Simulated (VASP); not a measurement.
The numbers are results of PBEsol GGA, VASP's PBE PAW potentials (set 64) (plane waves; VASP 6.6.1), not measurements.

VASP ran on this input.

### INCAR
```
! general
SYSTEM  = ZnF2
PREC    = Accurate
ENCUT   = 520
LREAL   = .False.
LASPH   = .True.
NBANDS  = 93

! electronic loop
EDIFF   = 1E-7
NELM    = 100
ALGO    = Normal
LMAXMIX = 4

! smearing
ISMEAR  = 0
SIGMA   = 0.01

! functional
GGA     = PS

! output
LWAVE   = .False.
LCHARG  = .False.
NEDOS   = 1001

! other
LOPTICS = .True.
CSHIFT  = 0.1
```

**KPOINTS**
```
Automatic mesh
0
Gamma
6 6 9
0 0 0
```

**POSCAR**
```
ZnF2
4.7200630
  1.0000000766   0.0000000000   0.0000000000
  0.0000000000   1.0000000766   0.0000000000
  0.0000000000   0.0000000000   0.6652650110
Zn F
2 4
direct
  0.0000000000   0.0000000000   0.0000000000
  0.5000000000   0.5000000000   0.5000000000
  0.3035869655   0.3035869655   0.0000000000
  0.8035869655   0.1964130345   0.5000000000
  0.1964130345   0.8035869655   0.5000000000
  0.6964130345   0.6964130345   0.0000000000
```

POTCAR, in this order: Zn F (PBE.64 set). Program: vasp_std.

The resulting files:

**OSZICAR**
```
       N       E                     dE             d eps       ncg     rms          rms(c)
DAV:   1     0.503031338126E+03    0.50303E+03   -0.19917E+04 11674   0.765E+02
DAV:   2     0.340683705992E+02   -0.46896E+03   -0.39926E+03  9484   0.236E+02
DAV:   3    -0.255920289578E+02   -0.59660E+02   -0.58018E+02 10658   0.776E+01
DAV:   4    -0.269838908888E+02   -0.13919E+01   -0.13891E+01 10616   0.119E+01
DAV:   5    -0.269871448733E+02   -0.32540E-02   -0.32538E-02 10592   0.566E-01    0.139E+01
DAV:   6    -0.247703095940E+02    0.22168E+01   -0.59059E-01 11872   0.155E+01    0.910E+00
DAV:   7    -0.247497153837E+02    0.20594E-01   -0.60848E-01 10600   0.292E+00    0.502E+00
DAV:   8    -0.247148957242E+02    0.34820E-01   -0.48156E-02 11153   0.170E+00    0.635E-01
DAV:   9    -0.247127374009E+02    0.21583E-02   -0.64993E-03 11384   0.536E-01    0.117E-01
DAV:  10    -0.247132329958E+02   -0.49559E-03   -0.44612E-03 10289   0.253E-01    0.641E-02
DAV:  11    -0.247133355876E+02   -0.10259E-03   -0.83438E-05 10376   0.127E-01    0.420E-02
DAV:  12    -0.247133310509E+02    0.45367E-05   -0.32859E-05 10406   0.803E-02    0.140E-02
DAV:  13    -0.247133307557E+02    0.29528E-06   -0.64675E-06 10419   0.113E-02    0.860E-03
DAV:  14    -0.247133302041E+02    0.55154E-06   -0.49708E-07 11830   0.660E-03    0.126E-03
DAV:  15    -0.247133301978E+02    0.63574E-08   -0.24548E-07 10115   0.148E-03
   1 F= -.24713330E+02 E0= -.24713330E+02  d E =-.116811E-58
 imaginary and real dielectric function
```

### OUTCAR
```
------------------------ aborting loop because EDIFF is reached ----------------------------------------
  FORCE on cell =-STRESS in cart. coord.  units (eV):
  Direction    XX          YY          ZZ          XY          YZ          ZX
  --------------------------------------------------------------------------------------
  Total       -0.0232163     -0.0232163     -0.0585526     -0.0000000      0.0000000      0.0000000
  in kB       -0.5316983     -0.5316983     -1.3409683     -0.0000000      0.0000000      0.0000000
  external PRESSURE =      -0.8014550 kB  Pullay stress =       0.0000000 kB
  volume of cell :       69.96
      direct lattice vectors                 reciprocal lattice vectors
     4.720063362  0.000000000  0.000000000     0.211861563  0.000000000  0.000000000
     0.000000000  4.720063362  0.000000000     0.000000000  0.211861563  0.000000000
     0.000000000  0.000000000  3.140092764     0.000000000  0.000000000  0.318461929
 POSITION                                       TOTAL-FORCE (eV/Angst)
 -----------------------------------------------------------------------------------
      0.00000      0.00000      0.00000         0.000000      0.000000     -0.000000
      2.36003      2.36003      1.57005         0.000000      0.000000     -0.000000
      1.43295      1.43295      0.00000         0.006733      0.006733      0.000000
      3.79298      0.92708      1.57005         0.006733     -0.006733     -0.000000
      0.92708      3.79298      1.57005        -0.006733      0.006733      0.000000
      3.28711      3.28711      0.00000        -0.006733     -0.006733     -0.000000
 -----------------------------------------------------------------------------------
    total drift:                                0.000000      0.000000      0.000000
  FREE ENERGIE OF THE ION-ELECTRON SYSTEM (eV)
  ---------------------------------------------------
  free  energy   TOTEN  =       -24.7133301978 eV

  energy  without entropy=      -24.7133301978  energy(sigma->0) =      -24.71333020

 plasma frequency squared (from intraband transitions) (eV^2)
  --------------------------------------------------------------------------------------
       0.000       0.000       0.000
       0.000       0.000       0.000
       0.000       0.000       0.000

 plasma frequency squared (from interband transitions, int dw w eps(2)(w)) (eV^2)
  --------------------------------------------------------------------------------------
     512.273       0.000      -0.000      -0.000       0.000       0.000
      -0.000       0.000     512.273       0.000       0.000       0.000
       0.000       0.000       0.000       0.000     515.064       0.000
```
(Selected blocks of OUTCAR.)

File OUTCAR:
```
 val. band max:       -1.3393617454   @ k =   0.0000   0.0000   0.0000

 cond. band min:       2.0069651196   @ k =   0.0000   0.0000   0.0000


 Fermi energy:        -1.2276751968

 k-point     1 :       0.0000    0.0000    0.0000
  band No.  band energies     occupation
      1     -23.0604      2.00000
      2     -22.2773      2.00000
      3     -22.2773      2.00000
      4     -22.2458      2.00000
      5      -7.5843      2.00000
      6      -6.6743      2.00000
      7      -5.8953      2.00000
      8      -5.8953      2.00000
      9      -5.8305      2.00000
     10      -4.7066      2.00000
     11      -4.7066      2.00000
     12      -4.5651      2.00000
     13      -4.3990      2.00000
     14      -4.3270      2.00000
     15      -4.2850      2.00000
     16      -4.2850      2.00000
     17      -4.2338      2.00000
     18      -3.8323      2.00000
     19      -3.3721      2.00000
     20      -2.9394      2.00000
     21      -2.8368      2.00000
     22      -2.8368      2.00000
     23      -2.4767      2.00000
     24      -1.6608      2.00000
     25      -1.6608      2.00000
     26      -1.3394      2.00000
     27       2.0070      0.00000
     28       7.8560      0.00000
     29       8.1199      0.00000
     30       8.1199      0.00000
     31      11.9524      0.00000
     32      12.0266      0.00000
     33      13.3618      0.00000
     34      13.4560      0.00000
     35      13.4560      0.00000
     36      13.8608      0.00000
     37      16.3484      0.00000
     38      19.5635      0.00000
     39      21.5066      0.00000
     40      21.8995      0.00000
     41      22.2992      0.00000
     42      22.2992      0.00000
     43      23.2327      0.00000
     44      23.2327      0.00000
     45      23.4812      0.00000
     46      23.4812      0.00000
     47      24.3135      0.00000
     48      24.4717      0.00000
     49      25.3030      0.00000
     50      25.3099      0.00000
     51      28.0143      0.00000
...
```

The compound is ZnF2 in the rutile structure. It was relaxed first.
